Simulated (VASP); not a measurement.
# CH₂BrF: convergence, excited state by fixed occupations

CH₂BrF, molecule in box, 5 atoms in the cell. LDA, excited states by fixed occupations; PAW potentials F, C, Br, H (LDA set). VASP 6.6.1.

Wanted: vertical excitation within 0.03 eV; triplet within 0.03 eV.

Electron moved: highest filled to lowest empty level.

POSCAR:
```
H2CBrF
1.0
   10.3530000000      0.0000000000      0.0000000000
    0.0000000000     10.1840000000      0.0000000000
    0.0000000000      0.0000000000     10.5300000000
F C Br H
1 1 1 2
Direct
    0.6019550700      0.5925100400      0.5050618200
    0.5500937000      0.4710093000      0.4968565400
    0.3863763700      0.4763312100      0.4083648300
    0.6136236300      0.4074899600      0.4420596700
    0.5308038600      0.4332256500      0.5916351700
```

The series start from Algorithm at fixed occupations: Damped, LDIAG false; Cutoff (eV): 430; SCF threshold (eV): 1e-5; Vacuum (Å): 8. Each series keeps the choices made before it, and each single choice may use up half of a tolerance. Times cover all steps of a run.

## Algorithm at fixed occupations

| Algorithm at fixed occupations | Vertical excitation (eV) | Triplet (eV) | Time (s) |
|---|---|---|---|
| Damped, LDIAG false | 5.741 | 5.566 | 35 |
| All, LDIAG false | 5.741 | 5.566 | 36 |
| Normal | 5.741 | 5.566 | 50 |

Chosen: Damped, LDIAG false; no other choice that stays within half of the tolerance saves 30 % of the time.

## Cutoff (eV)

| Cutoff (eV) | Vertical excitation (eV) | Triplet (eV) | Time (s) |
|---|---|---|---|
| 300 | 5.747 | 5.572 | 24 |
| 360 | 5.744 | 5.568 | 33 |
| 430 | 5.741 | 5.566 | 35 |
| 520 | 5.739 | 5.564 | 55 |
| 650 (reference) | 5.739 | 5.564 | 89 |

Chosen: 300, the loosest value from which every tighter one stays within half of the tolerance.

## SCF threshold (eV)

| SCF threshold (eV) | Vertical excitation (eV) | Triplet (eV) | Time (s) |
|---|---|---|---|
| 0.0001 | 5.747 | 5.572 | 19 |
| 1e-5 | 5.747 | 5.572 | 24 |
| 1e-6 (reference) | 5.747 | 5.572 | 26 |

Chosen: 0.0001.

## Vacuum (Å)

| Vacuum (Å) | Vertical excitation (eV) | Triplet (eV) | Time (s) |
|---|---|---|---|
| 6 | 5.786 | 5.607 | 11 |
| 8 | 5.747 | 5.572 | 19 |
| 10 | 5.738 | 5.564 | 33 |
| 12 (reference) | 5.736 | 5.562 | 51 |

Chosen: 8.

## All choices together

| Input | Vertical excitation (eV) | Triplet (eV) | Time (s) |
|---|---|---|---|
| fixed occupations from random orbitals, ALGO = Normal, at the starting cutoff and vacuum (naive) | 5.741 | 5.566 | 50 |
| chosen settings | 5.747 | 5.572 | 19 |
| reference settings throughout | 5.726 | 5.553 | 245 |

The tolerance is met.

## The input

INCAR.step1:
```
  PREC = Accurate
  ENCUT = 300
  EDIFF = 1E-4
  NELM = 200
  ALGO = Normal
  ISMEAR = 0
  SIGMA = 0.01
  LREAL = False
  LASPH = True
  LMAXMIX = 4
  LORBIT = 11
  LWAVE = True
  LCHARG = False
  GGA = CA
  VOSKOWN = 1
  ISYM = 0
  ISPIN = 2
  MAGMOM = 5*0
  NBANDS = 18
  NUPDOWN = 0
```

INCAR.step2:
```
  PREC = Accurate
  ENCUT = 300
  EDIFF = 1E-4
  NELM = 300
  ALGO = Damped
  ISMEAR = -2
  SIGMA = 0.01
  LREAL = False
  LASPH = True
  LMAXMIX = 4
  LORBIT = 11
  LWAVE = False
  LCHARG = False
  GGA = CA
  VOSKOWN = 1
  ISYM = 0
  ISPIN = 2
  MAGMOM = 5*0
  NBANDS = 20
  ISTART = 1
  TIME = 0.4
  LDIAG = False
  FERWE = 10*1 10*0
  FERDO = 9*1 1*0 1*1 9*0
```

INCAR.step3, as INCAR.step2 but for:
```
- FERWE = 10*1 10*0
- FERDO = 9*1 1*0 1*1 9*0
+ FERWE = 11*1 9*0
+ FERDO = 9*1 11*0
```

KPOINTS:
```
k-points
0
Gamma
  1 1 1
```

Commands (each step's output is kept before the next begins):
```
cat potpaw_LDA.64/F/POTCAR potpaw_LDA.64/C/POTCAR potpaw_LDA.64/Br/POTCAR potpaw_LDA.64/H/POTCAR > POTCAR
cp INCAR.step1 INCAR
mpirun -np 4 vasp_gam > vasp.out
cp WAVECAR WAVECAR.0
cp INCAR.step2 INCAR
mpirun -np 4 vasp_gam > vasp.out
cp WAVECAR.0 WAVECAR
cp INCAR.step3 INCAR
mpirun -np 4 vasp_gam > vasp.out
```

The naive input happens to agree within the tolerance here, in 50 s.

Limits: The excited determinant mixes singlet and triplet.

The chosen input took VASP 6.6.1 19 s on 4 cores (Intel Xeon Platinum 8488C (Sapphire Rapids)), a shared host.
